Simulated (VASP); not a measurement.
A convergence study with VASP on MgH2 (rutile): one setting is varied, all else stays as given below, so the limit is that of these other settings. Each run relaxes cell and ions from the cell shown. The basis is that of the starting cell, so low cut-offs carry a Pulay error.

```
CELL_PARAMETERS angstrom
      4.52000     0.00000     0.00000
      0.00000     4.52000     0.00000
      0.00000     0.00000     3.02000
ATOMIC_POSITIONS crystal
  Mg 0.00000 0.00000 0.00000
  Mg 0.50000 0.50000 0.50000
  H  0.30400 0.30400 0.00000
  H  0.80400 0.19600 0.50000
  H  0.19600 0.80400 0.50000
  H  0.69600 0.69600 0.00000
```

The numbers are results of PBE GGA, VASP's PBE PAW potentials (set 64) (plane waves; VASP 6.6.1), not measurements. The tightest run used: 700 eV cut-off, 4×4×6 Γ-centred mesh, Gaussian smearing of 0.050 eV, potentials Mg H.

Gaps are read on the run's mesh, which can miss a band edge.

**Question.** The settings run are ENCUT = 150; ENCUT = 200; ENCUT = 250; ENCUT = 300; ENCUT = 350; ENCUT = 400; ENCUT = 450; ENCUT = 500; ENCUT = 550; ENCUT = 600; ENCUT = 650; ENCUT = 700. From which on does the relaxed volume stay within 0.05 Å³/atom of the tightest run?

**Answer.** From ENCUT = 500 on: it is off by 0.027 there and by no more than 0.05 in any finer run, while ENCUT = 450 is off by 0.051.
| setting | relaxed volume (Å³/atom) | E (eV/atom) | gap on the mesh (eV) | plane waves | difference judged (Å³/atom) |
|---|---|---|---|---|---|
| ENCUT = 150 | 9.267 | -2.9068 | 3.921 | 268 | 0.947 |
| ENCUT = 200 | 9.567 | -2.9136 | 3.951 | 409 | 0.647 |
| ENCUT = 250 | 9.767 | -2.9243 | 3.923 | 568 | 0.448 |
| ENCUT = 300 | 9.934 | -2.9347 | 3.927 | 744 | 0.280 |
| ENCUT = 350 | 10.044 | -2.9383 | 3.917 | 930 | 0.170 |
| ENCUT = 400 | 10.108 | -2.9405 | 3.911 | 1145 | 0.106 |
| ENCUT = 450 | 10.163 | -2.9416 | 3.909 | 1363 | 0.051 |
| ENCUT = 500 | 10.187 | -2.9421 | 3.902 | 1584 | 0.027 |
| ENCUT = 550 | 10.201 | -2.9423 | 3.898 | 1835 | 0.013 |
| ENCUT = 600 | 10.209 | -2.9424 | 3.896 | 2084 | 0.005 |
| ENCUT = 650 | 10.213 | -2.9424 | 3.895 | 2342 | 0.001 |
| ENCUT = 700 | 10.214 | -2.9425 | 3.894 | 2620 | 0.000 |

The compound is MgH2 in the rutile structure.
